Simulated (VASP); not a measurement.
These are LDA (Ceperley-Alder, Perdew-Zunger), VASP's LDA PAW potentials (set 64) (plane waves; VASP) values and carry that method's errors.

A VASP calculation is set up with these files.

### INCAR
```
ISPIN = 2   # spin-polarised
LMAXMIX = 4   # l cut-off of mixed one-centre charges
ISMEAR = 0   # Gaussian
ALGO = Normal   # blocked Davidson
LREAL = .FALSE.
ENCUT = 300
LORBIT = 11
PREC = Accurate
ISIF = 2
LWAVE = .FALSE.
SIGMA = 0.2   # width (eV)
LASPH = .TRUE.   # aspherical one-centre terms
EDIFF = 1E-6   # SCF stop (eV)
NELM = 100   # most electronic steps
LCHARG = .FALSE.
SYSTEM = Fe
```

POSCAR:
```
Fe
1
    4.0489500000     0.0000000000     0.0000000000
    2.0244750000     3.5064940000     0.0000000000
    0.0000000000     0.0000000000    19.4384000000
Fe
10
Direct
  0.7500000000   0.7500000000   0.3511860000
  0.4166670000   0.4166670000   0.3086670000
  0.4166670000   0.4166670000   0.4362240000
  0.0833330000   0.0833330000   0.3937050000
  0.0833330000   0.0833330000   0.5212620000
  0.7500000000   0.7500000000   0.4787430000
  0.7500000000   0.7500000000   0.6062950000
  0.4166670000   0.4166670000   0.5637810000
  0.4166670000   0.4166670000   0.6913330000
  0.0833330000   0.0833330000   0.6488140000
```

**KPOINTS**
```
Automatic mesh
0
Gamma
5 5 1
0 0 0
```

POTCAR, in this order: Fe (LDA.64 set). Program: vasp_std. The INCAR's line for the spin-polarised start is left out here.

The run wrote:

### OUTCAR
```
 ion  position               nearest neighbor table
   1  0.750  0.750  0.351-   2 2.48   4 2.48   2 2.48   4 2.48   4 2.48   2 2.48   6 2.48   3 2.86
                             3 2.86   3 2.86
   2  0.417  0.417  0.309-   1 2.48   1 2.48   1 2.48   3 2.48   4 2.86   4 2.86   4 2.86
   3  0.417  0.417  0.436-   6 2.48   4 2.48   4 2.48   6 2.48   6 2.48   4 2.48   8 2.48   2 2.48
                             1 2.86   5 2.86   5 2.86   1 2.86   1 2.86   5 2.86
   4  0.083  0.083  0.394-   1 2.48   3 2.48   3 2.48   1 2.48   1 2.48   3 2.48   5 2.48   6 2.86
                             2 2.86   2 2.86   6 2.86   6 2.86   2 2.86
   5  0.083  0.083  0.521-  10 2.48   6 2.48   8 2.48   8 2.48   6 2.48   6 2.48   8 2.48   4 2.48
                             7 2.86   7 2.86   7 2.86   3 2.86   3 2.86   3 2.86
   6  0.750  0.750  0.479-   7 2.48   5 2.48   3 2.48   3 2.48   5 2.48   5 2.48   3 2.48   1 2.48
                             8 2.86   4 2.86   8 2.86   4 2.86   8 2.86   4 2.86
   7  0.750  0.750  0.606-   6 2.48   8 2.48   8 2.48   8 2.48  10 2.48  10 2.48  10 2.48   5 2.86
                             5 2.86   5 2.86   9 2.86   9 2.86   9 2.86
   8  0.417  0.417  0.564-   9 2.48   7 2.48   7 2.48   7 2.48   5 2.48   5 2.48   5 2.48   3 2.48
                            10 2.86  10 2.86  10 2.86   6 2.86   6 2.86   6 2.86
   9  0.417  0.417  0.691-   8 2.48  10 2.48  10 2.48  10 2.48   7 2.86   7 2.86   7 2.86
  10  0.083  0.083  0.649-   5 2.48   7 2.48   9 2.48   9 2.48   7 2.48   7 2.48   9 2.48   8 2.86
                             8 2.86   8 2.86
  LATTYP: Found a hexagonal cell.
 ALAT       =     4.0489503822
 C/A-ratio  =     4.8008491498
 Subroutine PRICEL returns:
 Original cell was already a primitive cell.
 Subroutine GETGRP returns: Found 12 space group operations
The static configuration has the point symmetry C_1h.
 The point group associated with its full space group is D_3d.
The dynamic configuration has the point symmetry C_1h.
The overall configuration has the point symmetry C_1h.
 Subroutine INISYM returns: Found 12 space group operations
 Subroutine IBZKPT returns following result:
 Found      5 irreducible k-points:

 Following reciprocal coordinates:
            Coordinates               Weight
  0.000000  0.000000  0.000000      1.000000
  0.200000 -0.000000  0.000000      6.000000
  0.400000 -0.000000  0.000000      6.000000
  0.400000  0.200000  0.000000      6.000000
 -0.400000  0.200000  0.000000      6.000000
   k-points           NKPTS =      5   k-points in BZ     NKDIM =      5   number of bands    NBANDS=     68
   number of dos      NEDOS =    301   number of ions     NIONS =     10
   total plane-waves  NPLWV =  64512
   dimension x,y,z NGX =    24 NGY =   24 NGZ =  112
   dimension x,y,z NGXF=    48 NGYF=   48 NGZF=  224
   ions per type =              10
   PREC   = accura    normal or accurate (medium, high low for compatibility)
   ISTART =      0    job   : 0-new  1-cont  2-samecut
   ICHARG =      2    charge: 1-file 2-atom 10-const
   ISPIN  =      2    spin polarized calculation?
   LNONCOLLINEAR =      F non collinear calculations
   LSORBIT =      F    spin-orbit coupling
   INIWAV =      1    electr: 0-lowe 1-rand  2-diag
   ENCUT  =  300.0 eV  22.05 Ry    4.70 a.u.   5.72  5.72 27.45*2*pi/ulx,y,z
   NELM   =    100;   NELMIN=  2; NELMDL= -5     # of ELM steps
   EDIFF  = 0.1E-05   stopping-criterion for ELM
   LREAL  =      F    real-space projection
   NLSPLINE    = F    spline interpolate recip. space projectors
   LMAXMIX     =    4 max onsite mixed and CHGCAR
   VOSKOWN=      0    Vosko Wilk Nusair interpolation
   EDIFFG = 0.1E-04   stopping-criterion for IOM
   NSW    =      0    number of steps for IOM
   NBLOCK =      1;   KBLOCK =      1    inner block; outer block
   IBRION =     -1    ionic relax: 0-MD 1-quasi-New 2-CG
   NFREE  =      0    steps in history (QN), initial steepest desc. (CG)
   ISIF   =      2    stress and relaxation
   ISYM   =      2    0-nonsym 1-usesym 2-fastsym
   TEIN   =    0.0    initial temperature
   TEBEG  =    0.0;   TEEND  =   0.0 temperature during run
   SMASS  =  -3.00    Nose mass-parameter (am)
   PSTRESS=    0.0 pullay stress
   NELECT =      80.0000    total number of electrons
   EFERMI =   0.00;   METHOD = LEGACY
   ISMEAR =     0;   SIGMA  =   0.20  broadening in eV -4-tet -1-fermi 0-gaus
   IALGO  =     38    algorithm
...
```

File OSZICAR:
```
       N       E                     dE             d eps       ncg     rms          rms(c)
DAV:   1     0.537510013125E+03    0.53751E+03   -0.25029E+04  1360   0.846E+02
DAV:   2    -0.539465665515E+02   -0.59146E+03   -0.54364E+03  1360   0.262E+02
DAV:   3    -0.921529900181E+02   -0.38206E+02   -0.35086E+02  1468   0.929E+01
DAV:   4    -0.930746653920E+02   -0.92168E+00   -0.91421E+00  1520   0.166E+01
DAV:   5    -0.930900054841E+02   -0.15340E-01   -0.15333E-01  1560   0.178E+00    0.353E+01
DAV:   6    -0.116979360562E+03   -0.23889E+02   -0.87140E+01  1804   0.128E+02    0.824E+01
DAV:   7    -0.852863514396E+02    0.31693E+02   -0.62327E+01  1700   0.100E+02    0.380E+01
DAV:   8    -0.962669416817E+02   -0.10981E+02   -0.52288E+01  1848   0.113E+02    0.647E+01
DAV:   9    -0.801759153218E+02    0.16091E+02   -0.28075E+01  1948   0.664E+01    0.222E+01
DAV:  10    -0.846285833188E+02   -0.44527E+01   -0.18163E+01  1952   0.672E+01    0.343E+01
DAV:  11    -0.813909160526E+02    0.32377E+01   -0.75070E+00  1672   0.382E+01    0.135E+01
DAV:  12    -0.827949240870E+02   -0.14040E+01   -0.27732E+00  1840   0.210E+01    0.105E+01
DAV:  13    -0.844106674278E+02   -0.16157E+01   -0.21160E+00  1912   0.204E+01    0.126E+01
DAV:  14    -0.845592362192E+02   -0.14857E+00   -0.26394E+00  1656   0.281E+01    0.110E+01
DAV:  15    -0.845456471250E+02    0.13589E-01   -0.76195E-01  1692   0.130E+01    0.642E+00
DAV:  16    -0.846782296662E+02   -0.13258E+00   -0.13097E-01  1648   0.359E+00    0.583E+00
DAV:  17    -0.847709089957E+02   -0.92679E-01   -0.50705E-02  1828   0.295E+00    0.417E+00
DAV:  18    -0.849339711812E+02   -0.16306E+00   -0.44887E-02  1560   0.226E+00    0.310E+00
DAV:  19    -0.849739477650E+02   -0.39977E-01   -0.16412E-02  1772   0.167E+00    0.266E+00
DAV:  20    -0.850045362362E+02   -0.30588E-01   -0.32291E-02  1908   0.232E+00    0.148E+00
DAV:  21    -0.850052753906E+02   -0.73915E-03   -0.14024E-02  1892   0.174E+00    0.702E-01
DAV:  22    -0.850067331334E+02   -0.14577E-02   -0.36294E-03  1508   0.448E-01    0.512E-01
DAV:  23    -0.850078079012E+02   -0.10748E-02   -0.10984E-03  1908   0.328E-01    0.405E-01
DAV:  24    -0.850085147688E+02   -0.70687E-03   -0.59490E-04  1648   0.255E-01    0.193E-01
DAV:  25    -0.850091601522E+02   -0.64538E-03   -0.23483E-04  1412   0.115E-01    0.144E-01
DAV:  26    -0.850093533683E+02   -0.19322E-03   -0.21605E-05  1780   0.519E-02    0.100E-01
DAV:  27    -0.850098192001E+02   -0.46583E-03   -0.35304E-05  1704   0.651E-02    0.497E-02
DAV:  28    -0.850101886880E+02   -0.36949E-03   -0.28544E-05  1808   0.634E-02    0.256E-02
DAV:  29    -0.850102440264E+02   -0.55338E-04   -0.67251E-06  1432   0.207E-02    0.197E-02
DAV:  30    -0.850103739722E+02   -0.12995E-03   -0.38002E-06  1224   0.120E-02    0.213E-02
DAV:  31    -0.850104027075E+02   -0.28735E-04   -0.17861E-06  1132   0.172E-02    0.125E-02
DAV:  32    -0.850104137158E+02   -0.11008E-04   -0.62899E-07  1008   0.647E-03    0.715E-03
DAV:  33    -0.850104168796E+02   -0.31638E-05   -0.19873E-07   928   0.350E-03    0.439E-03
DAV:  34    -0.850104183485E+02   -0.14689E-05   -0.90302E-08   900   0.243E-03    0.329E-03
DAV:  35    -0.850104205164E+02   -0.21679E-05   -0.10163E-07   952   0.303E-03    0.102E-03
DAV:  36    -0.850104218330E+02   -0.13166E-05   -0.89626E-08   944   0.157E-03    0.442E-04
DAV:  37    -0.850104228388E+02   -0.10057E-05   -0.43312E-08   920   0.962E-04    0.682E-04
DAV:  38    -0.850104237444E+02   -0.90562E-06   -0.33665E-08   928   0.587E-04
   1 F= -.85010424E+02 E0= -.84892513E+02  d E =-.235822E+00  mag=    24.6158
```

File OUTCAR:
```
------------------------ aborting loop because EDIFF is reached ----------------------------------------
  FORCE on cell =-STRESS in cart. coord.  units (eV):
  Direction    XX          YY          ZZ          XY          YZ          ZX
  --------------------------------------------------------------------------------------
  Total      -18.4282670    -18.4282716    -15.2614100     -0.0000000      0.0000000     -0.0000000
  in kB     -106.9840537   -106.9840807    -88.5990801     -0.0000000      0.0000000     -0.0000000
  external PRESSURE =    -100.8557382 kB  Pullay stress =       0.0000000 kB
  volume of cell :      275.98
      direct lattice vectors                 reciprocal lattice vectors
     4.048950000  0.000000000  0.000000000     0.246977611 -0.142592573  0.000000000
     2.024475000  3.506494000  0.000000000     0.000000000  0.285185145  0.000000000
     0.000000000  0.000000000 19.438400000     0.000000000  0.000000000  0.051444563
 POSITION                                       TOTAL-FORCE (eV/Angst)
 -----------------------------------------------------------------------------------
      4.55507      2.62987      6.82649         0.000000      0.000000      0.895062
      2.53060      1.46104      5.99999        -0.000000     -0.000000      1.728841
      2.53060      1.46104      8.47950         0.000000     -0.000000     -0.221008
      0.50612      0.29221      7.65300        -0.000000      0.000000     -0.526700
      0.50612      0.29221     10.13250        -0.000000      0.000000      0.213546
      4.55507      2.62987      9.30600         0.000000     -0.000000     -0.213546
      4.55507      2.62987     11.78540        -0.000000      0.000000      0.526700
      2.53060      1.46104     10.95900        -0.000000     -0.000000      0.221008
      2.53060      1.46104     13.43841        -0.000000      0.000000     -1.728841
      0.50612      0.29221     12.61191        -0.000000      0.000000     -0.895062
 -----------------------------------------------------------------------------------
    total drift:                               -0.000907     -0.000524     -0.057211
  FREE ENERGIE OF THE ION-ELECTRON SYSTEM (eV)
  ---------------------------------------------------
  free  energy   TOTEN  =       -85.0104237444 eV

  energy  without entropy=      -84.7746021434  energy(sigma->0) =      -84.89251294

 total charge

# of ion       s       p       d       tot
------------------------------------------
    1        0.474   0.410   6.247   7.131
    2        0.443   0.247   6.193   6.883
    3        0.472   0.500   6.242   7.213
    4        0.466   0.464   6.196   7.127
    5        0.475   0.502   6.232   7.209
    6        0.475   0.502   6.232   7.209
    7        0.466   0.464   6.196   7.127
    8        0.472   0.500   6.242   7.213
    9        0.443   0.247   6.193   6.883
   10        0.474   0.410   6.247   7.131
--------------------------------------------------
tot          4.662   4.247  62.220  71.128

 magnetization (x)

# of ion       s       p       d       tot
------------------------------------------
    1       -0.009  -0.006   2.368   2.353
    2        0.011   0.014   2.779   2.803
    3       -0.012  -0.033   2.202   2.157
    4       -0.009  -0.021   2.469   2.439
    5       -0.010  -0.032   2.297   2.255
    6       -0.010  -0.032   2.297   2.255
    7       -0.009  -0.021   2.469   2.439
    8       -0.012  -0.033   2.202   2.157
    9        0.011   0.014   2.779   2.803
   10       -0.009  -0.006   2.368   2.353
--------------------------------------------------
tot         -0.060  -0.157  24.230  24.013
```
(Selected blocks of OUTCAR.)

At this cut-off the stress carries a Pulay error, which pulls relaxed volumes low. The cell holds a wide vacuum, so values per volume refer to the whole cell. The run has a spin-polarised start.

The cell is a slab of ordinary bcc iron with vacuum, cut perpendicular to the cube's body diagonal. Its atoms are held at their bulk positions, so the large forces on the outer layers are those of an unrelaxed surface. All moments start parallel (ferromagnetic).
